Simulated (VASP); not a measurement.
All values below come from PBE GGA, VASP's PBE PAW potentials (set 64) (plane waves; VASP 6.6.1).

VASP input:

**INCAR**
```
SYSTEM = CuGaSe2
PREC = Accurate; ENCUT = 500; LREAL = F
LASPH = T
EDIFF = 1E-6; NELM = 100; ALGO = Normal
LMAXMIX = 4
ISMEAR = 1; SIGMA = 0.1
GGA = PE
IBRION = 2; NSW = 40; ISIF = 3
EDIFFG = -0.02; PSTRESS = 100
LWAVE = F; LCHARG = F
```

KPOINTS:
```
Regular mesh
0
G
  8 8 8
```

**POSCAR**
```
CuGaSe2
1
   -2.7260593250     2.7260593250     5.4010631778
    2.7260593250    -2.7260593250     5.4010631778
    2.7260593250     2.7260593250    -5.4010631778
Ga Cu Se
2 2 4
Direct
  0.5000000000   0.5000000000   0.0000000000
  0.2500000000   0.7500000000   0.5000000000
  0.0000000000   1.0000000000   1.0000000000
  0.7500000000   0.2500000000   0.5000000000
  0.8750000000   0.8827171548   0.5077171548
  0.1172828452   0.6250000000   0.9922828452
  0.3750000000   0.3672828452   0.4922828452
  0.6327171548   0.1250000000   0.0077171548
```

POTCAR, in this order: Ga_d Cu Se (PBE.64 set). Program: vasp_std.

What VASP printed:

**OUTCAR**
```
 ion  position               nearest neighbor table
   1  0.500  0.500  0.000-   5 2.38   6 2.38   8 2.38   7 2.38
   2  0.250  0.750  0.500-   8 2.38   5 2.38   7 2.38   6 2.38
   3  0.000  0.000  0.000-   8 2.33   6 2.33   7 2.33   5 2.33
   4  0.750  0.250  0.500-   5 2.33   6 2.33   7 2.33   8 2.33
   5  0.875  0.883  0.508-   4 2.33   3 2.33   2 2.38   1 2.38
   6  0.117  0.625  0.992-   3 2.33   4 2.33   2 2.38   1 2.38
   7  0.375  0.367  0.492-   3 2.33   4 2.33   1 2.38   2 2.38
   8  0.633  0.125  0.008-   3 2.33   4 2.33   1 2.38   2 2.38
  LATTYP: Found a body centered tetragonal cell.
 ALAT       =     5.4521186500
 C/A-ratio  =     1.9812713275
 Subroutine PRICEL returns:
 Original cell was already a primitive cell.
 Subroutine GETGRP returns: Found  8 space group operations
The static configuration has the point symmetry S_4 .
 The point group associated with its full space group is D_2d.
The dynamic configuration has the point symmetry S_4 .
 Subroutine INISYM returns: Found  8 space group operations
 Subroutine IBZKPT returns following result:
 Found     59 irreducible k-points:

 Following reciprocal coordinates:
            Coordinates               Weight
  0.000000  0.000000  0.000000      1.000000
...
```

### OSZICAR
```
       N       E                     dE             d eps       ncg     rms          rms(c)
DAV:   1     0.722126189803E+03    0.72213E+03   -0.31205E+04  5150   0.225E+03
DAV:   2     0.997133266879E+02   -0.62241E+03   -0.60652E+03  5210   0.578E+02
DAV:   3    -0.224946856162E+02   -0.12221E+03   -0.11873E+03  6127   0.217E+02
DAV:   4    -0.319921827088E+02   -0.94975E+01   -0.93786E+01  6971   0.596E+01
DAV:   5    -0.323264294591E+02   -0.33425E+00   -0.33309E+00  7228   0.119E+01    0.128E+01
DAV:   6    -0.322864458636E+02    0.39984E-01   -0.35581E+01  7001   0.971E+01    0.916E+00
DAV:   7    -0.304256764992E+02    0.18608E+01   -0.86606E+00  6620   0.720E+01    0.390E+00
DAV:   8    -0.306627556722E+02   -0.23708E+00   -0.37493E+00  7780   0.225E+01    0.317E+00
DAV:   9    -0.305381077073E+02    0.12465E+00   -0.10345E+00  7222   0.186E+01    0.457E-01
DAV:  10    -0.305421371544E+02   -0.40294E-02   -0.65932E-02  7572   0.388E+00    0.187E-01
DAV:  11    -0.305430797606E+02   -0.94261E-03   -0.11790E-02  7572   0.159E+00    0.137E-01
DAV:  12    -0.305427992276E+02    0.28053E-03   -0.17502E-03  7284   0.870E-01    0.299E-02
DAV:  13    -0.305428176969E+02   -0.18469E-04   -0.23725E-04  6580   0.889E-02    0.147E-02
DAV:  14    -0.305428264713E+02   -0.87744E-05   -0.56301E-05  7545   0.126E-01    0.120E-02
DAV:  15    -0.305428231424E+02    0.33288E-05   -0.18343E-05  5884   0.899E-02    0.351E-03
DAV:  16    -0.305428238700E+02   -0.72762E-06   -0.53049E-06  5020   0.118E-02
   1 F= -.20522096E+02 E0= -.20522222E+02  d E =-.205221E+02
```

### OUTCAR
```
------------------------ aborting loop because EDIFF is reached ----------------------------------------
  FORCE on cell =-STRESS in cart. coord.  units (eV):
  Direction    XX          YY          ZZ          XY          YZ          ZX
  --------------------------------------------------------------------------------------
  Total        9.9854320      9.9854320     10.0058507      0.0000000      0.0000000      0.0000000
  in kB       99.6477710     99.6477710     99.8515351      0.0000000      0.0000000      0.0000000
  external PRESSURE =      -0.2843076 kB  Pullay stress =     100.0000000 kB
  volume of cell :      160.55
      direct lattice vectors                 reciprocal lattice vectors
    -2.726059325  2.726059325  5.401063178     0.000000000  0.183414937  0.092574366
     2.726059325 -2.726059325  5.401063178     0.183414937  0.000000000  0.092574366
     2.726059325  2.726059325 -5.401063178     0.183414937  0.183414937  0.000000000
 POSITION                                       TOTAL-FORCE (eV/Angst)
 -----------------------------------------------------------------------------------
      0.00000      0.00000      5.40106        -0.000000      0.000000      0.000000
      2.72606     -0.00000      2.70053        -0.000000     -0.000000     -0.000000
      0.00000      0.00000      0.00000         0.000000      0.000000      0.000000
     -0.00000      2.72606      2.70053         0.000000      0.000000      0.000000
      1.40510      1.36303      6.75133         0.004029     -0.000000      0.000000
      4.08909      1.32095     -1.35027         0.000000     -0.004029      0.000000
      1.32095      1.36303      1.35027        -0.004029     -0.000000      0.000000
     -1.36303      1.40510      4.05080         0.000000      0.004029      0.000000
 -----------------------------------------------------------------------------------
    total drift:                               -0.000005     -0.000005     -0.000013
  FREE ENERGIE OF THE ION-ELECTRON SYSTEM (eV)
  ---------------------------------------------------
  free  energy   TOTEN  =       -30.5428238700 eV

  energy  without entropy=      -30.5432025529  energy(sigma->0) =      -30.54295010
  enthalpy is  TOTEN    =       -20.5220959164 eV   P V=       10.0207279536

 reached required accuracy - stopping structural energy minimisation
```
(Selected blocks of OUTCAR.)

OUTCAR:
```
 val. band max:        4.8040040114   @ k =   0.1250   0.0000  -0.0000

 cond. band min:       4.9036694221   @ k =   0.0000   0.0000   0.0000


 Fermi energy:         4.9016682518

 k-point     1 :       0.0000    0.0000    0.0000
  band No.  band energies     occupation
      1     -10.8630      2.00000
      2     -10.8621      2.00000
      3     -10.8621      2.00000
      4     -10.6649      2.00000
      5     -10.6468      2.00000
      6     -10.6468      2.00000
      7     -10.5942      2.00000
      8     -10.5899      2.00000
      9     -10.5832      2.00000
     10     -10.5699      2.00000
     11     -10.2529      2.00000
     12      -8.3472      2.00000
     13      -8.3472      2.00000
     14      -8.3428      2.00000
     15      -3.1740      2.00000
     16      -1.8535      2.00000
     17      -0.6255      2.00000
     18      -0.2290      2.00000
     19      -0.1757      2.00000
     20       0.2976      2.00000
     21       0.2976      2.00000
     22       0.9316      2.00000
     23       0.9316      2.00000
     24       1.2184      2.00000
     25       1.2184      2.00000
     26       1.2885      2.00000
     27       2.3298      2.00000
     28       2.3540      2.00000
     29       2.4772      2.00000
     30       2.8318      2.00000
     31       2.8590      2.00000
     32       2.8590      2.00000
     33       2.9765      2.00000
     34       4.8034      2.04642
     35       4.8034      2.04642
     36       4.9037      0.96614
     37       5.4384     -0.00000
     38       6.6479     -0.00000
     39       7.1087      0.00000
     40       8.8884      0.00000
     41       8.8884      0.00000
     42       9.1829      0.00000
     43       9.7519      0.00000

 k-point     2 :       0.1250    0.0000   -0.0000
  band No.  band energies     occupation
      1     -10.8685      2.00000
      2     -10.8634      2.00000
      3     -10.8591      2.00000
      4     -10.6746      2.00000
      5     -10.6553      2.00000
...
```

The compound is CuGaSe2 in the chalcopyrite structure. It was relaxed first under an external pressure of 10 GPa. The band edges that VASP prints here aren't the true ones: with Methfessel–Paxton smearing, the Fermi level landed just below the top of the valence band. The 72 electrons fill 36 bands, so at Γ the highest valence level is band 36 at 4.9037 eV, and the lowest conduction level is band 37 at 5.4384 eV. The partial occupation of band 36 comes from the smearing and doesn't show a metal.
